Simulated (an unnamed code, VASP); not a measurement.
# YCrIn in two plane-wave programs, part 2 of 2

Wanted: the spread between two codes on one cell, functional and k mesh. The cell is taken from a series of runs on this material, whose earlier steps may have relaxed, scaled, displaced or heated it; both programs get it as it stands.

VASP 6.6.1 and the unnamed code.

So far: The structure; VASP: relaxation of cell and atoms, PBEsol.

**3. The unnamed code: relaxation of cell and atoms, PBEsol**

Level of this step: the unnamed code beside VASP: Kohn-Sham DFT, plane waves, PBEsol (unnamed code).

The unnamed code runs on its PAW soft_1 files.

The same cell, functional, mesh and smearing now go to the unnamed code, which takes its cutoff from its data sets.

The input, input.yaml:

```yaml
crystal:
  lattice:
    - [4.808, 0.0, 0.0]
    - [-2.404, 4.163850141, 0.0]
    - [0.0, 0.0, 3.494]
  atoms:
    - { symbol: In, position: [0.666666667, 0.333333333, 0.5] }
    - { symbol: "Y", position: [0.0, 0.0, 0.0] }
    - { symbol: Cr, position: [0.333333333, 0.666666667, 0.5], spin: 3.0 }
magnetization:
  spin_polarized: true
kpoints:
  mp_grid: { grid: [7, 7, 8] }
scf:
  occupations: { method: fermi_dirac, width: 0.05 }
hamiltonian:
  xc: pbesol
  pseudopotentials: { kind: paw, paw: { folder: soft_1 }, xc_functional: pbe }
relax:
  f_tol: 0.015
  max_steps: 70
  cell: {}
output:
  forces: true
  stress: true
```

Run with:

```
> dft run input.yaml --threads 4 --pin off --max-ram 8192MiB --backend cpu --events-out ev --progress --plain --runs-dir out
```

Numbers of over 12 decimals in the logs are rounded to 6 here.

The log of the run:

```text
Engine: dft, x86_64-unknown-linux-gnu
Pseudopotentials: kind: paw
Pseudopotential: In, paw, valence charge 13, recommended cutoff 420 eV (normal), soft_1/In.paw
Pseudopotential: Y, paw, valence charge 11, recommended cutoff 420 eV (normal), soft_1/Y.paw
Pseudopotential: Cr, paw, valence charge 14, recommended cutoff 420 eV (normal), soft_1/Cr.paw
Functional definition: PBEsol
  exchange = pbesol_x
  correlation = pbesol_c
Crystal: 3 atoms, lattice volume = 69.949 Å³
Basis set: ecut = 420 eV, 1307 PW (Γ), exchange–correlation on 72×72×48 points (8 copies of the dense FFT grid, shifted against one another)
Bands: 25, of which v1, the nominal top of the filled ones, is band 19 counted from 1 (18 counted from 0)
Symmetry: 12 space group operations
Space group: P-6m2 (ITA 187), of the structure as read, at distance tolerance 4.1e-5 Å
Magnetic group: BNS 187.209 (UNI 1439), of the structure as read, at distance tolerance 4.1e-5 Å
k-points: 40 of 392 (time reversal used)
Non-local potential: In, projectors of the file, l = 0: 2, l = 1: 2, l = 2: 2, l = 3: 1
Non-local potential: Y, projectors of the file, l = 0: 3, l = 1: 2, l = 2: 2, l = 3: 1
Non-local potential: Cr, projectors of the file, l = 0: 3, l = 1: 2, l = 2: 3, l = 3: 1
PAW form: soft (Blöchl's): semilocal exchange-correlation on the pseudo side does not see the compensation charge
PAW frozen core: In, regenerated for the run's functional, and the local potential with it (the file was generated under x = pbe(κ = 0.804, μ = 0.219515), c = pbe(β = 0.066725))
PAW frozen core: Y, regenerated for the run's functional, and the local potential with it (the file was generated under x = pbe(κ = 0.804, μ = 0.219515), c = pbe(β = 0.066725))
PAW frozen core: Cr, regenerated for the run's functional, and the local potential with it (the file was generated under x = pbe(κ = 0.804, μ = 0.219515), c = pbe(β = 0.066725))
PAW one-centre angular grid: In, 590 points (default); XC on 64 Gauss nodes
PAW one-centre angular grid: Y, 590 points (default); XC on 64 Gauss nodes
PAW one-centre angular grid: Cr, 590 points (default); XC on 64 Gauss nodes
Initial density: superposition of atomic densities (chi_scale 0.1, normalization cell)
Starting moments: Σ|m| = 3 μB on 1 of 3 sites
Initial wavefunctions: pseudopotential atomic-orbital guess
Functional: x = pbesol(κ = 0.804, μ = 0.123457), c = pbesol(β = 0.046)
SCF iter   1: F=—  HF=-12669.506617 eV  |F-HF|=—  |Δ(HF+E_count)|=         —  Δρ=4.65e-2 (↑4.65e-2 ↓4.34e-2)  dr2=6.49e0  dr2_m=3.33e-2  M=3.278 μB ∫|m|=3.513 μB  β_m=0.30  ethr=3.10e-3  ⟨swp⟩=5.8  Hψ=7753  notcnv=0
Mixer restart at iter 1: flushing history
preconditioner: auto → Kerker (q_TF=auto, 2.464 Å⁻¹)  [metal: Δε(μ)=0.024 eV  Ē_g=12.456 eV  σ=0.050 eV  W_gap=0.12  n_scr=20 (ndim 8)  ℏωp=23.5 eV  f_vac=0.000  D(μ)=2.74/eV (n_scr^D=26)]
spin=Collinear: Kerker preconditioning applied to the charge; magnetization (m = ρ↑ − ρ↓) channel mixes plain (no charge-response kernel on spin).
SCF iter   2: F=—  HF=-12669.508071 eV  |F-HF|=—  |Δ(HF+E_count)|=   1.45e-3  Δρ=2.69e-2 (↑1.39e-2 ↓2.69e-2)  dr2=1.16e0  dr2_m=1.02e-1  M=3.351 μB ∫|m|=3.636 μB  β_m=0.38  ethr=3.10e-3  ⟨swp⟩=2.5  Hψ=4589  notcnv=0  defer=26
SCF iter   3: F=—  HF=-12669.419242 eV  |F-HF|=—  |Δ(HF+E_count)|=   8.88e-2  Δρ=1.59e-2 (↑1.56e-2 ↓1.59e-2)  dr2=1.91e-1  dr2_m=1.18e-1  M=3.450 μB ∫|m|=3.810 μB  β_m=0.69  ethr=3.05e-3  ⟨swp⟩=2.2  Hψ=2911  notcnv=0  defer=26
SCF iter   4: F=—  HF=-12669.542621 eV  |F-HF|=—  |Δ(HF+E_count)|=         —  Δρ=2.29e-2 (↑2.29e-2 ↓9.56e-3)  dr2=1.57e-1  dr2_m=1.64e-1  M=3.994 μB ∫|m|=4.460 μB  β_m=0.69  ethr=5.02e-4  ⟨swp⟩=2.3  Hψ=3821  notcnv=0  defer=26
Mixer restart at iter 4: flushing history
SCF iter   5: F=—  HF=-12669.527409 eV  |F-HF|=—  |Δ(HF+E_count)|=   1.52e-2  Δρ=4.50e-3 (↑4.50e-3 ↓3.45e-3)  dr2=2.41e-2  dr2_m=1.92e-3  M=3.947 μB ∫|m|=4.420 μB  β_m=0.66  ethr=4.12e-4  ⟨swp⟩=2.6  Hψ=4393  notcnv=0  defer=33
SCF iter   6: F=—  HF=-12669.526956 eV  |F-HF|=—  |Δ(HF+E_count)|=   4.53e-4  Δρ=6.01e-3 (↑6.01e-3 ↓2.31e-3)  dr2=1.48e-2  dr2_m=1.03e-2  M=4.028 μB ∫|m|=4.503 μB  β_m=0.70  ethr=6.34e-5  ⟨swp⟩=2.0  Hψ=4228  notcnv=0  defer=41
SCF iter   7: F=—  HF=-12669.524701 eV  |F-HF|=—  |Δ(HF+E_count)|=   2.25e-3  Δρ=6.83e-4 (↑4.90e-4 ↓6.83e-4)  dr2=1.30e-3  dr2_m=7.31e-5  M=4.032 μB ∫|m|=4.510 μB  β_m=0.85  ethr=3.90e-5  ⟨swp⟩=2.0  Hψ=3520  notcnv=0  defer=41
SCF iter   8: F=—  HF=-12669.524931 eV  |F-HF|=—  |Δ(HF+E_count)|=   2.30e-4  Δρ=1.98e-4 (↑1.98e-4 ↓1.85e-4)  dr2=1.33e-4  dr2_m=1.02e-5  M=4.046 μB ∫|m|=4.525 μB  β_m=0.92  ethr=3.42e-6  ⟨swp⟩=1.9  Hψ=2563  notcnv=0  defer=41
[...]
SCF iter   7: F=—  HF=-12669.539069 eV  |F-HF|=—  |Δ(HF+E_count)|=   1.03e-7  Δρ=5.57e-6 (↑5.57e-6 ↓2.54e-6)  dr2=4.86e-8  dr2_m=4.47e-9  M=3.954 μB ∫|m|=4.432 μB  β_m=0.73  ethr=2.97e-10  ⟨swp⟩=2.0  Hψ=3327  notcnv=0
SCF iter   8: F=—  HF=-12669.539069 eV  |F-HF|=—  |Δ(HF+E_count)|=   1.86e-7  Δρ=4.83e-6 (↑4.83e-6 ↓1.29e-6)  dr2=1.41e-8  dr2_m=4.82e-9  M=3.954 μB ∫|m|=4.432 μB  β_m=0.85  ethr=1.28e-10  ⟨swp⟩=2.4  Hψ=3135  notcnv=0
SCF iter   9: F=-12669.539069 eV  HF=-12669.539069 eV  |F-HF|=9.89e-8  |Δ(HF+E_count)|=   6.40e-8  Δρ=8.87e-6 (↑8.87e-6 ↓1.83e-6)  dr2=1.08e-7  dr2_m=8.93e-9  M=3.954 μB ∫|m|=4.432 μB  ethr=3.71e-11  ⟨swp⟩=1.0  Hψ=5874  notcnv=0
SCF 3 converged in 9 iterations: F = -12669.539069 eV  dr2 = 1.08e-7
relax step   3: F+E_penalty+E_count = -12669.53906900 eV  Δ(F+E_penalty+E_count) = -1.519e-3 eV  max|allowed force component| = 6.630e-17 eV/Å  Δτ_max = 0.0000 Å  P = +0.014 GPa  Ω = 67.704 Å³  energy of the carried Pulay correction = +2.303e-4 eV  (9 SCF iters, dr2 threshold 3.00e-7 eV, accepted)
[...]
relax step   4: F+E_penalty+E_count = -12669.53909146 eV  Δ(F+E_penalty+E_count) = -2.246e-5 eV  max|allowed force component| = 1.395e-16 eV/Å  Δτ_max = 0.0000 Å  P = +0.001 GPa  Ω = 67.695 Å³  energy of the carried Pulay correction = +2.317e-4 eV  (8 SCF iters, dr2 threshold 7.72e-9 eV, accepted)
[...]
relax step   5: F+E_penalty+E_count = -12669.53886216 eV  Δ(F+E_penalty+E_count) = +2.293e-4 eV  max|allowed force component| = 1.395e-16 eV/Å  Δτ_max = 0.0000 Å  P = +0.001 GPa  Ω = 67.695 Å³  stress off target by 3.55e-3 GPa  SCF on the basis re-selected at this cell (its energy is not comparable with the rows above)  (10 SCF iters)
basis re-selected at this cell: Δ(F+E_penalty+E_count) = +2.293e-4 eV, ΔP = +0.000 GPa vs the last step (what re-selecting the basis moved, of the pressure what is left beyond the Pulay correction that the steps carried, after the strain that the cell walked since its last selection, with what the two solves' SCF thresholds leave and, on support functions, any second-order correction that the steps lacked; it is no m [...]
SCF converged after 10 iterations
Magnetization: 3.9542 μB (20.9771 up, 17.0229 down)
Absolute magnetization: 4.4398 μB (∫|ρ↑−ρ↓|, with the PAW one-centre terms)
Spin contamination: 0.2580 ħ² per cell (⟨S²⟩ above its minimum at these occupations)
Per-site moments (μB) at R_I (Å): [(-0.030147, 1.140440), (0.00342283, 1.339745), (3.479608, 1.140440)]
Free energy (F): -12669.538862 eV
Harris-Foulkes:  -12669.538862 eV  (|F-HF|=5.46e-12)
Internal energy: -12669.516933 eV  (E = F + TS)
E sigma→0 (E₀):  -12669.527898 eV
Entropy (-TS):   -0.021929 eV (-7.310 meV/atom)
Fermi energy:    11.710022 eV
--- Per-component energies (eV) ---
  E_band       = -336.132698
  E_kinetic    = 836.960995
  E_local      = -3161.651465  (includes V_loc(G=0)·N_el)
  E_nonlocal   = 405.889935
  E_hartree    = 1308.146210
  E_xc         = -433.523249
  E_vxc        = -440.872830  (∫ρ·V_xc dr)
  E_paw        = -8096.696495  (= ΣΔE_a)
  E_vpaw       = -592.752661  (= ΣTr[D̂ρ^β])
  E_aug_tail   = 0.001030  (compensation charges beyond the density's cutoff)
  E_ewald      = -3529.188571
  E_core_change = 0.544677  (= ΣΔE_core)
  E_smearing   = -0.021929  (= −TS)
  E_closure    = -0.000000  (closes the sum)
  Σ components = -12669.538862   (vs F -12669.538862, Δ=0.00e0)
--- Forces (eV/Å), atoms counted from 1 ---
  atom   1  In     0.00000000    -0.00000000    -0.00000000
  atom   2  Y      0.00000000    -0.00000000     0.00000000
  atom   3  Cr     0.00000000    -0.00000000    -0.00000000
  max |Σ_I F_I| component: 3.03e-16 eV/Å
--- Stress (GPa, compression-positive) ---
        0.003330      -0.000000      -0.000000
       -0.000000       0.003330       0.000000
       -0.000000       0.000000      -0.003548
  P = ⅓ Tr σ = 0.0010 GPa (0.010 kbar)
--- Relaxed structure (4 steps of the walk, 4 accepted, 1 SCFs on fresh bases) ---
  F+E_penalty+E_count = -12669.53886216 eV   max|allowed force component| = 1.395e-16 eV/Å   (the final SCF, on the basis selected at the relaxed cell)
  cell:  # Å, volume = 67.6949 Å³
    - [4.788606, 0, 2.5271005701673028e-18]
    - [-2.394303, 4.147054, -1.2635502850836522e-18]
    - [1.836457860354406e-18, 0, 3.408846]
  atoms:
    - { symbol: In, position: [0.666667, 0.333333, 0.5] }
    - { symbol: Y, position: [0, 0, 0] }
    - { symbol: Cr, position: [0.333333, 0.666667, 0.5] }
```

The job ended after 23 s (4 threads of Intel Xeon Platinum 8488C (Sapphire Rapids), shared host; peak memory 0.58 GiB).

In the SCF lines HF is the Harris–Foulkes energy and dr2 the Hartree energy of the density residual, in eV; the loop may stop once dr2 is under the threshold and the program's other checks hold. Hψ counts applications of the Hamiltonian.

**4. Side by side**

Known differences besides the potentials themselves: the data sets hold 38 valence electrons in the unnamed code (on its PAW soft_1 files) and 36 in VASP; the cutoff is 420 eV in the unnamed code and 600 eV in VASP; the unnamed code makes its cores anew for this functional, VASP keeps those of its PBE data sets; the unnamed code adds a Pulay correction to the stress that steers its cell, VASP none; site moments are counted in spheres of each program's own size. Total energies have different zeros and are not compared.

Both answers:

| quantity | unnamed code | VASP | difference |
| --- | --- | --- | --- |
| volume (Å³) | 67.69 | 67.70 | -0.01 % |
| edge a after relaxation, in the typed setting (Å) | 4.789 | 4.788 | +0.01 % |
| edge c after relaxation, in the typed setting (Å) | 3.409 | 3.409 | -0.02 % |
| total moment (μB) | 3.95 | 3.97 | -0.02 |
| moment on Cr3 (μB) | 3.48 | 3.53 | -0.05 |
| moment on In1 (μB) | -0.03 | -0.05 | +0.02 |

**5. What came out**

| Quantity | Value |
| --- | --- |
| difference in edge c after relaxation, in the typed setting (relaxation of cell and atoms, PBEsol) | -0.021 % |

In words: The difference in edge c after relaxation, in the typed setting is -0.021 % (relaxation of cell and atoms, PBEsol), within the 1.2 % picked in this series as the mark of a large difference, as far as the stopping tolerances let one tell. The data sets hold unlike numbers of valence electrons (38 in the unnamed code and 36 in VASP), so part of the differences may come from the potentials. How closely two codes agree says nothing of how well the functional describes the real material.

[Lines on the potential files, build, host, timing and source positions are cut from VASP's logs without a mark.]

[Logs are printed without paths, hosts, clocks, repeated set-up lines and the standing remarks that a program may print on its own settings, such as how far it seeks lower states.]

[Hosts, paths, dates, database ids (printed as entryN), source tags and the programs' standing remarks are cut or masked in the printed files.]

[VASP runs that did not converge can be left out without a line of their own.]
